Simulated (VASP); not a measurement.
Given:

```
CELL_PARAMETERS angstrom
      1.13335    -1.96302     0.00000
      1.13335     1.96302     0.00000
      0.00000     0.00000     3.55749
ATOMIC_POSITIONS crystal
  Be 0.33333 0.66667 0.25000
  Be 0.73284 0.39951 0.75000
```

Computed with PBE GGA, VASP's PBE PAW potentials (set 64) (plane waves; VASP). Run with 480 eV cut-off, 18×18×10 Γ-centred mesh, first-order Methfessel-Paxton smearing of 0.10 eV, potentials Be.

### Question
Estimate the energy per atom (σ→0), largest force, band gap (on the k-mesh) with the smallest direct gap where there is one.

### Answer

| Property | Value |
|---|---|
| band gap (on the k-mesh) | none (metal, semimetal or under 0.01 eV) |
| energy per atom (σ→0) | -3.745 eV/atom |
| largest force | 0.532 eV/Å |

Total energies compare only between runs with the same potentials, cut-off and functional.

The compound is Be in the hcp structure. This cell was strained or had an atom moved on purpose.
